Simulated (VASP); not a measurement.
Calculation: r2SCAN meta-GGA, VASP's PBE PAW potentials (set 64) (plane waves; VASP).

Input for VASP

### POSCAR
```
PtS2
1
    1.7851560261    -3.0919810091     0.0000000000
    1.7851560261     3.0919810091    -0.0000000000
    0.0000000000    -0.0000000000     4.8126923926
Pt S
1 2
Direct
  0.0000000000   0.0000000000   0.0000000000
  0.3333330000   0.6666670000   0.2475191775
  0.6666670000   0.3333330000   0.7524808225
```

KPOINTS:
```
Automatic mesh
0
Gamma
7 7 4
0 0 0
```

INCAR:
```
ALGO = Normal
EDIFF = 1E-6
EDIFFG = -0.02
ENCUT = 400
IBRION = 2
ISIF = 3
ISMEAR = 0
LASPH = .TRUE.
LCHARG = .FALSE.
LMAXMIX = 6
LMIXTAU = .TRUE.
LREAL = .FALSE.
LWAVE = .FALSE.
METAGGA = R2SCAN
NELM = 100
NSW = 60
PREC = Accurate
SIGMA = 0.05
SYSTEM = PtS2
```

POTCAR, in this order: Pt S (PBE.64 set). Program: vasp_std.

What VASP printed:

### OUTCAR
```
 ion  position               nearest neighbor table
   1  0.000  0.000  0.000-   2 2.38   3 2.38   3 2.38   2 2.38   3 2.38   2 2.38
   2  0.333  0.667  0.248-   1 2.38   1 2.38   1 2.38
   3  0.667  0.333  0.752-   1 2.38   1 2.38   1 2.38
  LATTYP: Found a hexagonal cell.
 ALAT       =     3.5703121149
 C/A-ratio  =     1.3479752575
 Subroutine PRICEL returns:
 Original cell was already a primitive cell.
 Subroutine GETGRP returns: Found 12 space group operations
The static configuration has the point symmetry D_3d.
The dynamic configuration has the point symmetry D_3d.
 Subroutine INISYM returns: Found 12 space group operations
 Subroutine IBZKPT returns following result:
 Found     28 irreducible k-points:

 Following reciprocal coordinates:
            Coordinates               Weight
  0.000000  0.000000  0.000000      1.000000
  0.142857  0.000000  0.000000      6.000000
  0.285714 -0.000000  0.000000      6.000000
  0.428571  0.000000  0.000000      6.000000
  0.142857  0.142857  0.000000      6.000000
  0.285714  0.142857  0.000000     12.000000
  0.428571  0.142857  0.000000      6.000000
  0.285714  0.285714  0.000000      6.000000
  0.000000  0.000000  0.250000      2.000000
  0.142857  0.000000  0.250000      6.000000
  0.000000  0.142857  0.250000      6.000000
  0.285714 -0.000000  0.250000      6.000000
 -0.000000  0.285714  0.250000      6.000000
  0.428571  0.000000  0.250000      6.000000
  0.000000  0.428571  0.250000      6.000000
  0.142857  0.142857  0.250000     12.000000
  0.285714  0.142857  0.250000     12.000000
 -0.142857  0.428571  0.250000     12.000000
  0.428571  0.142857  0.250000     12.000000
  0.285714  0.285714  0.250000     12.000000
  0.000000  0.000000  0.500000      1.000000
  0.142857  0.000000  0.500000      6.000000
  0.285714 -0.000000  0.500000      6.000000
  0.428571  0.000000  0.500000      6.000000
  0.142857  0.142857  0.500000      6.000000
  0.285714  0.142857  0.500000     12.000000
  0.428571  0.142857  0.500000      6.000000
  0.285714  0.285714  0.500000      6.000000
   k-points           NKPTS =     28   k-points in BZ     NKDIM =     28   number of bands    NBANDS=     15
   number of dos      NEDOS =    301   number of ions     NIONS =      3
   total plane-waves  NPLWV =  18432
   dimension x,y,z NGX =    24 NGY =   24 NGZ =   32
   dimension x,y,z NGXF=    48 NGYF=   48 NGZF=   64
   ions per type =               1   2
   PREC   = accura    normal or accurate (medium, high low for compatibility)
   ISTART =      0    job   : 0-new  1-cont  2-samecut
   ICHARG =      2    charge: 1-file 2-atom 10-const
   ISPIN  =      1    spin polarized calculation?
   LNONCOLLINEAR =      F non collinear calculations
   LSORBIT =      F    spin-orbit coupling
   INIWAV =      1    electr: 0-lowe 1-rand  2-diag
   ENCUT  =  400.0 eV  29.40 Ry    5.42 a.u.   5.82  5.82  7.85*2*pi/ulx,y,z
   NELM   =    100;   NELMIN=  2; NELMDL= -5     # of ELM steps
   EDIFF  = 0.1E-05   stopping-criterion for ELM
   LREAL  =      F    real-space projection
   NLSPLINE    = F    spline interpolate recip. space projectors
   LMAXMIX     =    6 max onsite mixed and CHGCAR
   VOSKOWN=      0    Vosko Wilk Nusair interpolation
   EDIFFG = -.2E-01   stopping-criterion for IOM
   NSW    =     60    number of steps for IOM
   NBLOCK =      1;   KBLOCK =     60    inner block; outer block
   IBRION =      2    ionic relax: 0-MD 1-quasi-New 2-CG
   NFREE  =      1    steps in history (QN), initial steepest desc. (CG)
   ISIF   =      3    stress and relaxation
   ISYM   =      2    0-nonsym 1-usesym 2-fastsym
   TEIN   =    0.0    initial temperature
   TEBEG  =    0.0;   TEEND  =   0.0 temperature during run
...
```

OSZICAR:
```
...
DAV:   4    -0.688579241165E+02    0.78193E-03   -0.45913E-03   952   0.564E-01    0.140E-01
DAV:   5    -0.688594187488E+02   -0.14946E-02   -0.11594E-03   875   0.326E-01    0.672E-02
DAV:   6    -0.688593578418E+02    0.60907E-04   -0.84240E-05  1120   0.757E-02    0.335E-02
DAV:   7    -0.688594279542E+02   -0.70112E-04   -0.33520E-05   924   0.511E-02    0.519E-03
DAV:   8    -0.688593861338E+02    0.41820E-04   -0.12577E-05   889   0.365E-02    0.366E-03
DAV:   9    -0.688594248955E+02   -0.38762E-04   -0.46669E-06   868   0.231E-02    0.104E-03
DAV:  10    -0.688594118068E+02    0.13089E-04   -0.72254E-07   658   0.926E-03    0.757E-04
DAV:  11    -0.688594183204E+02   -0.65136E-05   -0.89942E-08   448   0.335E-03    0.171E-04
DAV:  12    -0.688594136330E+02    0.46874E-05   -0.50557E-08   441   0.251E-03    0.203E-04
DAV:  13    -0.688594158153E+02   -0.21824E-05   -0.12014E-08   441   0.109E-03    0.116E-04
DAV:  14    -0.688594152373E+02    0.57798E-06   -0.10886E-09   441   0.299E-04
  11 F= -.68859415E+02 E0= -.68859415E+02  d E =0.177727E-02
       N       E                     dE             d eps       ncg     rms          rms(c)
DAV:   1    -0.688618240203E+02   -0.24082E-02   -0.88724E-01   840   0.601E+00    0.680E-01
DAV:   2    -0.688633983968E+02   -0.15744E-02   -0.34434E-02  1085   0.142E+00    0.340E-01
DAV:   3    -0.688629832212E+02    0.41518E-03   -0.24677E-03   896   0.429E-01    0.171E-01
DAV:   4    -0.688630064353E+02   -0.23214E-04   -0.14968E-03   959   0.326E-01    0.997E-02
DAV:   5    -0.688633043809E+02   -0.29795E-03   -0.20470E-04   938   0.139E-01    0.618E-02
DAV:   6    -0.688633081040E+02   -0.37231E-05   -0.20576E-05  1134   0.365E-02    0.347E-02
DAV:   7    -0.688632960368E+02    0.12067E-04   -0.38401E-05   910   0.552E-02    0.578E-03
DAV:   8    -0.688633223893E+02   -0.26353E-04   -0.46209E-06   875   0.221E-02    0.449E-03
DAV:   9    -0.688633072471E+02    0.15142E-04   -0.13353E-06   708   0.127E-02    0.112E-03
DAV:  10    -0.688633163701E+02   -0.91231E-05   -0.30995E-07   455   0.553E-03    0.118E-03
DAV:  11    -0.688633097280E+02    0.66421E-05   -0.87594E-08   441   0.357E-03    0.433E-04
DAV:  12    -0.688633142796E+02   -0.45516E-05   -0.30801E-08   441   0.206E-03    0.103E-04
DAV:  13    -0.688633131952E+02    0.10844E-05   -0.32556E-09   427   0.530E-04    0.230E-04
DAV:  14    -0.688633134436E+02   -0.24840E-06   -0.46884E-10   420   0.190E-04
  12 F= -.68863313E+02 E0= -.68863313E+02  d E =-.212094E-02
       N       E                     dE             d eps       ncg     rms          rms(c)
DAV:   1    -0.688633131013E+02    0.93868E-07   -0.19986E-04   840   0.903E-02    0.104E-02
DAV:   2    -0.688633142989E+02   -0.11976E-05   -0.77648E-06  1092   0.213E-02    0.491E-03
DAV:   3    -0.688633122167E+02    0.20822E-05   -0.51999E-07   476   0.644E-03    0.245E-03
DAV:   4    -0.688633142776E+02   -0.20609E-05   -0.40280E-07   427   0.536E-03    0.108E-03
DAV:   5    -0.688633129532E+02    0.13244E-05   -0.11984E-07   420   0.300E-03    0.671E-04
DAV:   6    -0.688633134567E+02   -0.50350E-06   -0.14248E-08   420   0.103E-03
  13 F= -.68863313E+02 E0= -.68863313E+02  d E =-.212095E-02
       N       E                     dE             d eps       ncg     rms          rms(c)
DAV:   1    -0.688643495781E+02   -0.10366E-02   -0.45323E-02   840   0.157E+00    0.218E-01
DAV:   2    -0.688636427556E+02    0.70682E-03   -0.29850E-03   931   0.591E-01    0.103E-01
DAV:   3    -0.688635616145E+02    0.81141E-04   -0.24192E-04  1071   0.147E-01    0.542E-02
DAV:   4    -0.688635293876E+02    0.32227E-04   -0.20520E-04   973   0.966E-02    0.208E-02
DAV:   5    -0.688635367463E+02   -0.73587E-05   -0.33061E-05   924   0.509E-02    0.116E-02
DAV:   6    -0.688635361077E+02    0.63860E-06   -0.17258E-05   896   0.402E-02    0.816E-03
DAV:   7    -0.688635422736E+02   -0.61660E-05   -0.10242E-05   840   0.289E-02    0.260E-03
DAV:   8    -0.688635438817E+02   -0.16081E-05   -0.11864E-06   679   0.106E-02    0.154E-03
DAV:   9    -0.688635440395E+02   -0.15774E-06   -0.22577E-07   434   0.434E-03
  14 F= -.68863544E+02 E0= -.68863544E+02  d E =-.230583E-03
       N       E                     dE             d eps       ncg     rms          rms(c)
DAV:   1    -0.688672940515E+02   -0.37502E-02   -0.19898E-01   840   0.328E+00    0.460E-01
DAV:   2    -0.688642021290E+02    0.30919E-02   -0.13086E-02   938   0.124E+00    0.216E-01
DAV:   3    -0.688638274149E+02    0.37471E-03   -0.10560E-03  1078   0.307E-01    0.114E-01
DAV:   4    -0.688636857833E+02    0.14163E-03   -0.90893E-04   973   0.203E-01    0.439E-02
DAV:   5    -0.688637215531E+02   -0.35770E-04   -0.14718E-04   931   0.107E-01    0.242E-02
DAV:   6    -0.688637179397E+02    0.36134E-05   -0.77275E-05   896   0.850E-02    0.172E-02
DAV:   7    -0.688637469471E+02   -0.29007E-04   -0.45694E-05   840   0.610E-02    0.549E-03
DAV:   8    -0.688637542367E+02   -0.72896E-05   -0.53889E-06   987   0.222E-02    0.354E-03
DAV:   9    -0.688637547351E+02   -0.49834E-06   -0.76954E-07   651   0.838E-03
  15 F= -.68863755E+02 E0= -.68863755E+02  d E =-.441278E-03
       N       E                     dE             d eps       ncg     rms          rms(c)
DAV:   1    -0.688662616277E+02   -0.25074E-02   -0.62160E-02   840   0.225E+00    0.343E-01
DAV:   2    -0.688640608687E+02    0.22008E-02   -0.87052E-03   910   0.113E+00    0.216E-01
DAV:   3    -0.688637717097E+02    0.28916E-03   -0.45654E-04   966   0.240E-01    0.934E-02
DAV:   4    -0.688636690910E+02    0.10262E-03   -0.56070E-04   889   0.145E-01    0.394E-02
DAV:   5    -0.688636902385E+02   -0.21148E-04   -0.58741E-05   910   0.751E-02    0.330E-02
DAV:   6    -0.688636971016E+02   -0.68631E-05   -0.16227E-05   966   0.360E-02    0.105E-02
DAV:   7    -0.688636815329E+02    0.15569E-04   -0.12401E-05   889   0.355E-02    0.635E-03
DAV:   8    -0.688636981683E+02   -0.16635E-04   -0.55685E-06   868   0.237E-02    0.381E-03
DAV:   9    -0.688636957248E+02    0.24435E-05   -0.46283E-07   511   0.661E-03    0.197E-03
DAV:  10    -0.688636966806E+02   -0.95574E-06   -0.87989E-08   448   0.257E-03
  16 F= -.68863697E+02 E0= -.68863697E+02  d E =0.580545E-04
       N       E                     dE             d eps       ncg     rms          rms(c)
DAV:   1    -0.688647198697E+02   -0.10241E-02   -0.22547E-02   840   0.135E+00    0.207E-01
DAV:   2    -0.688639046550E+02    0.81521E-03   -0.31603E-03   910   0.676E-01    0.129E-01
DAV:   3    -0.688638183973E+02    0.86258E-04   -0.16361E-04   966   0.144E-01    0.553E-02
DAV:   4    -0.688637754191E+02    0.42978E-04   -0.19984E-04   903   0.866E-02    0.236E-02
DAV:   5    -0.688637968118E+02   -0.21393E-04   -0.20277E-05   910   0.443E-02    0.200E-02
DAV:   6    -0.688637915942E+02    0.52176E-05   -0.54325E-06   973   0.207E-02    0.630E-03
DAV:   7    -0.688638009025E+02   -0.93083E-05   -0.41408E-06   903   0.206E-02    0.384E-03
DAV:   8    -0.688637968601E+02    0.40425E-05   -0.18667E-06   644   0.139E-02    0.204E-03
DAV:   9    -0.688637988598E+02   -0.19998E-05   -0.20500E-07   434   0.384E-03    0.132E-03
DAV:  10    -0.688637982263E+02    0.63353E-06   -0.32041E-08   420   0.159E-03
  17 F= -.68863798E+02 E0= -.68863798E+02  d E =-.434912E-04
       N       E                     dE             d eps       ncg     rms          rms(c)
DAV:   1    -0.688639407475E+02   -0.14189E-03   -0.89910E-03   840   0.686E-01    0.927E-02
DAV:   2    -0.688638651135E+02    0.75634E-04   -0.68959E-04   966   0.278E-01    0.513E-02
DAV:   3    -0.688638615953E+02    0.35182E-05   -0.28133E-05  1015   0.558E-02    0.259E-02
DAV:   4    -0.688638555545E+02    0.60408E-05   -0.43938E-05   959   0.401E-02    0.112E-02
DAV:   5    -0.688638567960E+02   -0.12415E-05   -0.44288E-06   924   0.186E-02    0.898E-03
DAV:   6    -0.688638574952E+02   -0.69926E-06   -0.99784E-07   637   0.987E-03
  18 F= -.68863857E+02 E0= -.68863857E+02  d E =-.592689E-04
```

### OUTCAR
```
------------------------ aborting loop because EDIFF is reached ----------------------------------------
  FORCE on cell =-STRESS in cart. coord.  units (eV):
  Direction    XX          YY          ZZ          XY          YZ          ZX
  --------------------------------------------------------------------------------------
  Total       -0.0115587     -0.0115587      0.0010600      0.0000000      0.0000000     -0.0000000
  in kB       -0.3099716     -0.3099716      0.0284250      0.0000000      0.0000000     -0.0000000
  external PRESSURE =      -0.1971728 kB  Pullay stress =       0.0000000 kB
  volume of cell :       59.74
      direct lattice vectors                 reciprocal lattice vectors
     1.775765072 -3.075715398  0.000000000     0.281568777 -0.162563806  0.000000000
     1.775765072  3.075715398 -0.000000000     0.281568777  0.162563806  0.000000000
    -0.000000000 -0.000000000  5.469352149    -0.000000000  0.000000000  0.182837011
 POSITION                                       TOTAL-FORCE (eV/Angst)
 -----------------------------------------------------------------------------------
      0.00000      0.00000     -0.00000         0.000000     -0.000000      0.000000
      1.77577      1.02524      1.23058         0.000000      0.000000     -0.017184
      1.77577     -1.02524      4.23877        -0.000000     -0.000000      0.017184
 -----------------------------------------------------------------------------------
    total drift:                                0.000000      0.000000      0.000000
  FREE ENERGIE OF THE ION-ELECTRON SYSTEM (eV)
  ---------------------------------------------------
  free  energy   TOTEN  =       -68.8638574952 eV

  energy  without entropy=      -68.8638574952  energy(sigma->0) =      -68.86385750

 reached required accuracy - stopping structural energy minimisation
```
(Selected blocks of OUTCAR.)

**CONTCAR**
```
PtS2
   1.00000000000000
     1.7757650717625824   -3.0757153977314626    0.0000000000000000
     1.7757650717625824    3.0757153977314626   -0.0000000000000000
    -0.0000000000000000   -0.0000000000000000    5.4693521485884862
  Pt              S
     1     2
Direct
     0.0000000000000000    0.0000000000000000    0.0000000000000000
     0.3333330000000032    0.6666669999999968    0.2249952383046036
     0.6666669999999968    0.3333330000000032    0.7750047616953963
```

Energy and stress use the plane-wave basis of the starting cell. Since c grows from 4.81 to 5.47 Å here, the final cell isn't settled until a fresh run from it confirms it. No dispersion correction was used, so the weak binding between layers, and with it c, is less reliable than the bonds within a layer.

The compound is PtS2 in the 1T layered structure. This run relaxes it. Symmetry was kept, so distortions that lower it aren't found. The start is the result of an earlier pass.
